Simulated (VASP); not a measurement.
Calculation: r2SCAN meta-GGA, VASP's PBE PAW potentials (set 64) (plane waves; VASP 6.6.1).

Input for VASP

File POSCAR:
```
CsCdF3
1
    4.4907811704    -0.0000000000    -0.0000000000
    0.0000000000     4.4907811704     0.0000000000
   -0.0000000000     0.0000000000     4.4907811704
Cs Cd F
1 1 3
Direct
  0.0000000000   0.0000000000   0.0000000000
  0.5000000000   0.5000000000   0.5000000000
  0.0000000000   0.5000000000   0.5000000000
  0.5000000000   0.0000000000   0.5000000000
  0.5000000000   0.5000000000   0.0000000000
```

**INCAR**
```
SYSTEM = CsCdF3
PREC = Accurate; ENCUT = 520; LREAL = .FALSE.
LASPH = .TRUE.; NBANDS = 75
EDIFF = 1E-7; NELM = 100; ALGO = Normal
LMAXMIX = 4; LMIXTAU = .TRUE.
ISMEAR = 0; SIGMA = 0.01
METAGGA = R2SCAN
LWAVE = .FALSE.; LCHARG = .FALSE.; NEDOS = 1001
LOPTICS = .TRUE.; LPEAD = .TRUE.; CSHIFT = 0.1
```

KPOINTS:
```
Automatic
0
gamma
  6 6 6
```

POTCAR, in this order: Cs_sv Cd F (PBE.64 set). Program: vasp_std.

Unless said otherwise, spin-orbit coupling is left out, though it shifts the bands of the heavy elements here.

Question: Estimate the energy per atom (σ→0), band gap (on the k-mesh).

Answer: 
```yaml
energy per atom (σ→0): -1312.0 kJ/mol of atoms
band gap (on the k-mesh): 4.08 eV
```

### OSZICAR
```
...
DAV:  18    -0.679877250658E+02   -0.86970E-03   -0.25551E-04  3118   0.662E-02    0.119E-02
DAV:  19    -0.679877312255E+02   -0.61597E-05   -0.13517E-05  3250   0.117E-02    0.143E-02
DAV:  20    -0.679877325886E+02   -0.13631E-05   -0.18376E-07  3520   0.230E-03    0.157E-02
DAV:  21    -0.679877322557E+02    0.33285E-06   -0.12584E-06  3367   0.970E-03    0.527E-03
DAV:  22    -0.679877339177E+02   -0.16620E-05   -0.89778E-07  3124   0.397E-03    0.366E-03
DAV:  23    -0.679877338965E+02    0.21225E-07   -0.36492E-08  3202   0.731E-04
   1 F= -.67987734E+02 E0= -.67987734E+02  d E =-.914361E-46
 imaginary and real dielectric function
```

The structure comes from a computed database's CsCdF3 entry (Pm-3m); how it stands against other phases isn't given here. It was relaxed first.
